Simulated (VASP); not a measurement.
Here is the system:

```
CELL_PARAMETERS angstrom
      0.00000     3.00571     3.00571
      3.00571     0.00000     3.00571
      3.00571     3.00571     0.00000
ATOMIC_POSITIONS crystal
  Cd 0.00000 0.00000 0.00000
  Se 0.25000 0.25000 0.25000
```

Calculation: LDA (Ceperley-Alder, Perdew-Zunger), VASP's LDA PAW potentials (set 64) (plane waves; VASP). Settings: 480 eV cut-off, 10×10×10 Γ-centred mesh, Gaussian smearing of 0.050 eV, potentials Cd Se.

Each row applies one change to this cell, which was relaxed at other settings and keeps the small stress of the first row; at a fixed cut-off the stress holds a Pulay part, so it need not integrate to ΔE exactly. Stress is in GPa, positive when the cell is compressed; gaps are those on the k-mesh, and 0.00 means metallic.

```csv
change,ΔE (meV/atom),σxx,σyy,σzz,"largest shear component, with its sign (GPa)",gap (eV)
none,0.0,0.35,0.35,0.35,0.00,0.44
uniaxial strain of +0.5 % along z,-0.2,0.09,0.09,-0.01,0.00,0.42
uniaxial strain of -0.5 % along z,0.5,0.62,0.62,0.71,0.00,0.43
uniaxial strain of +1.0 % along z,0.0,-0.17,-0.17,-0.36,0.00,0.40
uniaxial strain of -1.0 % along z,1.3,0.90,0.90,1.08,0.00,0.43
uniaxial strain of +1.5 % along z,0.4,-0.42,-0.42,-0.71,0.00,0.39
uniaxial strain of -1.5 % along z,2.4,1.19,1.19,1.44,0.00,0.43
uniaxial strain of +2.0 % along z,1.1,-0.65,-0.65,-1.05,0.00,0.37
uniaxial strain of -2.0 % along z,3.8,1.49,1.49,1.81,0.00,0.43
uniaxial strain of +2.5 % along z,___,___,___,___,___,___
uniaxial strain of -2.5 % along z,5.5,1.80,1.80,2.19,0.00,0.43
uniaxial strain of +3.0 % along z,3.4,-1.11,-1.11,-1.73,0.00,0.34
uniaxial strain of -3.0 % along z,___,___,___,___,___,___
```

### Question
What belongs in the gaps?

### Answer

- uniaxial strain of -3.0 % along z, ΔE (meV/atom): 7.6
- uniaxial strain of -3.0 % along z, σxx: 2.12
- uniaxial strain of -3.0 % along z, σyy: 2.12
- uniaxial strain of -3.0 % along z, σzz: 2.57
- uniaxial strain of -3.0 % along z, largest shear component, with its sign (GPa): 0.00
- uniaxial strain of -3.0 % along z, gap (eV): 0.43
- uniaxial strain of +2.5 % along z, ΔE (meV/atom): 2.1
- uniaxial strain of +2.5 % along z, σxx: -0.88
- uniaxial strain of +2.5 % along z, σyy: -0.88
- uniaxial strain of +2.5 % along z, σzz: -1.39
- uniaxial strain of +2.5 % along z, largest shear component, with its sign (GPa): 0.00
- uniaxial strain of +2.5 % along z, gap (eV): 0.36

Failed runs are left out, and for metals the shear rows, which the mesh's noise covers.

The compound is CdSe in the zinc blende structure, whereas wurtzite is the usual form.
